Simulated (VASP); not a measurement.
All values below come from PBE GGA, VASP's PBE PAW potentials (set 64) (plane waves; VASP 6.6.1).

Input for VASP

INCAR:
```
SYSTEM = NiSi2(111) slab
PREC = Normal
ENCUT = 400
EDIFF = 1E-5
NELM = 100
ALGO = Normal
LREAL = .FALSE.
LASPH = .TRUE.
ISMEAR = 1
SIGMA = 0.1
GGA = PE
LMAXMIX = 4
LWAVE = .TRUE.
LCHARG = .FALSE.
NELMIN = 4
LDIPOL = .TRUE.
IDIPOL = 3
DIPOL = 0.5 0.5 0.5
IBRION = 2
ISIF = 2
NSW = 50
EDIFFG = -0.03
```

**KPOINTS**
```
Automatic mesh
0
Gamma
8 8 1
0 0 0
```

**POSCAR**
```
NiSi2(111) slab
1
    3.8557693988    -0.0000000000    -0.0000000000
   -1.9278846994     3.3391941004     0.0000000000
    0.0000000000     0.0000000000    24.5635604712
Si Ni
6 3
Direct
  0.6666670000   0.3333330000   0.3397920000
  0.3333330000   0.6666670000   0.4679580000
  0.0000000000   0.0000000000   0.4038750000
  0.0000000000   0.0000000000   0.5961250000
  0.6666670000   0.3333330000   0.5320420000
  0.3333330000   0.6666670000   0.6602080000
  0.3333330000   0.6666670000   0.3718340000
  0.0000000000   0.0000000000   0.5000000000
  0.6666670000   0.3333330000   0.6281660000
```

POTCAR, in this order: Si Ni (PBE.64 set). Program: vasp_std.

Question: Estimate the energy per atom (σ→0), band gap (on the k-mesh).

Answer: 
```
Item                                                         Value
------------------------  ----------------------------------------
energy per atom (σ→0)                               -5.610 eV/atom
band gap (on the k-mesh)  none (metal, semimetal or under 0.01 eV)
```

OSZICAR:
```
...
  11 F= -.50492279E+02 E0= -.50491067E+02  d E =-.162169E-02
       N       E                     dE             d eps       ncg     rms          rms(c)
DAV:   1    -0.504923285152E+02   -0.52778E-04   -0.63909E-02   640   0.139E+00    0.580E-02
DAV:   2    -0.504925203845E+02   -0.19187E-03   -0.21913E-03   904   0.435E-01    0.491E-02
DAV:   3    -0.504925244925E+02   -0.41080E-05   -0.28030E-04   976   0.398E-01    0.531E-02
DAV:   4    -0.504925060477E+02    0.18445E-04   -0.11576E-04   856   0.293E-01    0.218E-02
DAV:   5    -0.504925109781E+02   -0.49305E-05   -0.48489E-05   688   0.101E-01
  12 F= -.50492511E+02 E0= -.50491180E+02  d E =-.232162E-03
```

The cell is a thin slab with vacuum, built from NiSi2 (fluorite): (111) face. The run is not spin-polarised, so no magnetic state was tried.
